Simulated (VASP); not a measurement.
All values below come from SCAN meta-GGA, VASP's PBE PAW potentials (set 64) (plane waves; VASP).

VASP ran on this input.

File KPOINTS_OPT:
```
k-points along high-symmetry lines
6
Line-mode
Reciprocal
  0.000000   0.000000   0.000000 ! GAMMA
  0.500000  -0.000000   0.000000 ! M

  0.500000  -0.000000   0.000000 ! M
  0.333333   0.333333   0.000000 ! K

  0.333333   0.333333   0.000000 ! K
  0.000000   0.000000   0.000000 ! GAMMA

  0.000000   0.000000   0.000000 ! GAMMA
  0.000000   0.000000   0.500000 ! A

  0.000000   0.000000   0.500000 ! A
  0.500000  -0.000000   0.500000 ! L

  0.500000  -0.000000   0.500000 ! L
  0.333333   0.333333   0.500000 ! H

  0.333333   0.333333   0.500000 ! H
  0.000000   0.000000   0.500000 ! A

  0.500000  -0.000000   0.500000 ! L
  0.500000  -0.000000   0.000000 ! M

  0.333333   0.333333   0.500000 ! H
  0.333333   0.333333   0.000000 ! K
```

INCAR:
```
SYSTEM  =  Mg3Sb2
PREC  =  Accurate; ENCUT  =  520; LREAL  =  .False.
LASPH  =  .True.
EDIFF  =  1E-7; NELM  =  100; ALGO  =  Normal
LMAXMIX  =  4; LMIXTAU  =  .True.
ISMEAR  =  -5
METAGGA  =  SCAN
ISIF  =  2
LWAVE  =  .False.; LCHARG  =  .False.; LORBIT  =  11
NEDOS  =  601
LEFG  =  .True.
```

POSCAR:
```
Mg3Sb2
7.2166950
  0.3160012243  -0.5473301978   0.0000000000
  0.3160012243   0.5473301978   0.0000000000
  0.0000000000   0.0000000000   0.9999999968
Mg Sb
3 2
Cart
  0.0000000000   0.0000000000   0.0000000000
  0.3160012243   0.1824437641   0.6334649361
  0.3160012243  -0.1824437641   0.3665350607
  0.3160012243   0.1824437641   0.2274893326
  0.3160012243  -0.1824437641   0.7725106642
```

File KPOINTS:
```
K-points
0
G
  6 6 4
0 0 0
```

POTCAR, in this order: Mg Sb (PBE.64 set). Program: vasp_std.

Output of the run:

OSZICAR:
```
       N       E                     dE             d eps       ncg     rms          rms(c)
DAV:   1    -0.225117273878E+02   -0.22512E+02   -0.55264E+03   576   0.106E+03
DAV:   2    -0.887814240740E+02   -0.66270E+02   -0.61169E+02   768   0.146E+02
DAV:   3    -0.933824931528E+02   -0.46011E+01   -0.44571E+01   748   0.408E+01
DAV:   4    -0.934721395622E+02   -0.89646E-01   -0.89564E-01   672   0.609E+00
DAV:   5    -0.934735286647E+02   -0.13891E-02   -0.13889E-02   724   0.945E-01    0.349E+00
DAV:   6    -0.919290500709E+02    0.15445E+01   -0.14651E+00   596   0.771E+00    0.224E+00
DAV:   7    -0.912702563205E+02    0.65879E+00   -0.38655E-01   608   0.586E+00    0.116E+00
DAV:   8    -0.914031543264E+02   -0.13290E+00   -0.48975E-01   636   0.655E+00    0.526E-01
DAV:   9    -0.914412158031E+02   -0.38061E-01   -0.15311E-01   576   0.592E+00    0.359E-01
DAV:  10    -0.914457850480E+02   -0.45692E-02   -0.80788E-02   592   0.362E+00    0.593E-02
DAV:  11    -0.914600382329E+02   -0.14253E-01   -0.15610E-01   576   0.654E+00    0.913E-02
DAV:  12    -0.914641792105E+02   -0.41410E-02   -0.15877E-02   608   0.178E+00    0.650E-02
DAV:  13    -0.914641858412E+02   -0.66308E-05   -0.13392E-04   708   0.939E-02    0.634E-02
DAV:  14    -0.914641886191E+02   -0.27779E-05   -0.19075E-06   676   0.148E-02    0.618E-02
DAV:  15    -0.914640991683E+02    0.89451E-04   -0.39073E-04   604   0.297E-01    0.581E-02
DAV:  16    -0.914642568085E+02   -0.15764E-03   -0.12881E-03   596   0.378E-01    0.746E-02
DAV:  17    -0.914648083573E+02   -0.55155E-03   -0.28956E-03   588   0.777E-01    0.107E-01
DAV:  18    -0.914642821693E+02    0.52619E-03   -0.14645E-03   576   0.537E-01    0.875E-02
DAV:  19    -0.914642022570E+02    0.79912E-04   -0.34170E-04   608   0.272E-01    0.729E-02
DAV:  20    -0.914642751407E+02   -0.72884E-04   -0.15769E-04   584   0.213E-01    0.748E-02
DAV:  21    -0.914642641274E+02    0.11013E-04   -0.40452E-05   640   0.909E-02    0.739E-02
DAV:  22    -0.914642627245E+02    0.14029E-05   -0.20015E-06   644   0.141E-02    0.715E-02
DAV:  23    -0.914642430434E+02    0.19681E-04   -0.18302E-05   596   0.640E-02    0.646E-02
DAV:  24    -0.914642271634E+02    0.15880E-04   -0.54875E-05   632   0.791E-02    0.471E-02
DAV:  25    -0.914642223027E+02    0.48607E-05   -0.18477E-05   648   0.500E-02    0.370E-02
DAV:  26    -0.914642244673E+02   -0.21646E-05   -0.18979E-05   616   0.464E-02    0.245E-02
DAV:  27    -0.914642242014E+02    0.26592E-06   -0.36407E-05   600   0.719E-02    0.933E-03
DAV:  28    -0.914642257607E+02   -0.15594E-05   -0.66099E-06   680   0.300E-02    0.369E-03
DAV:  29    -0.914642276539E+02   -0.18932E-05   -0.82731E-07   620   0.143E-02    0.303E-03
DAV:  30    -0.914642278619E+02   -0.20799E-06   -0.57592E-08   352   0.393E-03    0.323E-03
DAV:  31    -0.914642286844E+02   -0.82249E-06   -0.80933E-07   604   0.137E-02    0.337E-03
DAV:  32    -0.914642293747E+02   -0.69036E-06   -0.80739E-07   608   0.138E-02    0.247E-03
DAV:  33    -0.914642296031E+02   -0.22839E-06   -0.28123E-07   592   0.633E-03    0.106E-03
DAV:  34    -0.914642295409E+02    0.62284E-07   -0.62485E-08   332   0.402E-03
   1 F= -.91464230E+02 E0= -.91464230E+02  d E =0.000000E+00
       N       E                     dE             ncg
       N       E                     dE             ncg
       N       E                     dE             ncg
```

### OUTCAR
```
------------------------ aborting loop because EDIFF is reached ----------------------------------------
  FORCE on cell =-STRESS in cart. coord.  units (eV):
  Direction    XX          YY          ZZ          XY          YZ          ZX
  --------------------------------------------------------------------------------------
  Total        0.0044789      0.0044789      0.0166045      0.0000000     -0.0000000     -0.0000000
  in kB        0.0551943      0.0551943      0.2046229      0.0000000     -0.0000000     -0.0000000
  external PRESSURE =       0.1050038 kB  Pullay stress =       0.0000000 kB
  volume of cell :      130.01
      direct lattice vectors                 reciprocal lattice vectors
     2.280484455 -3.949915102  0.000000000     0.219251659 -0.126584999  0.000000000
     2.280484455  3.949915102  0.000000000     0.219251659  0.126584999  0.000000000
     0.000000000  0.000000000  7.216694977     0.000000000  0.000000000  0.138567586
 POSITION                                       TOTAL-FORCE (eV/Angst)
 -----------------------------------------------------------------------------------
      0.00000      0.00000      0.00000        -0.000000      0.000000      0.000000
      2.28048      1.31664      4.57152         0.000000      0.000000     -0.005829
      2.28048     -1.31664      2.64517         0.000000      0.000000      0.005829
      2.28048      1.31664      1.64172         0.000000      0.000000     -0.015318
      2.28048     -1.31664      5.57497        -0.000000     -0.000000      0.015318
 -----------------------------------------------------------------------------------
    total drift:                               -0.000000     -0.000000      0.000000
  FREE ENERGIE OF THE ION-ELECTRON SYSTEM (eV)
  ---------------------------------------------------
  free  energy   TOTEN  =       -91.4642295409 eV

  energy  without entropy=      -91.4642295409  energy(sigma->0) =      -91.46422954

 total charge

# of ion       s       p       d       tot
------------------------------------------
    1        0.137   0.097   0.018   0.253
    2        0.172   0.136   0.023   0.331
    3        0.172   0.136   0.023   0.331
    4        1.099   1.441   0.012   2.552
    5        1.099   1.441   0.012   2.552
--------------------------------------------------
tot          2.680   3.251   0.088   6.019

 Electric field gradients after diagonalization (V/A^2)
 (convention: |V_zz| > |V_xx| > |V_yy|)
----------------------------------------------------------------------
 ion       V_xx      V_yy      V_zz     asymmetry (V_yy - V_xx)/ V_zz
----------------------------------------------------------------------
   1      -0.631    -0.631     1.262       0.000
   2      -0.677    -0.677     1.354       0.000
   3      -0.677    -0.677     1.354       0.000
   4     -22.139   -22.139    44.278       0.000
   5     -22.139   -22.139    44.278       0.000
```
(Selected blocks of OUTCAR.)

The compound is Mg3Sb2 in the a-la2o3 structure. It was relaxed first.
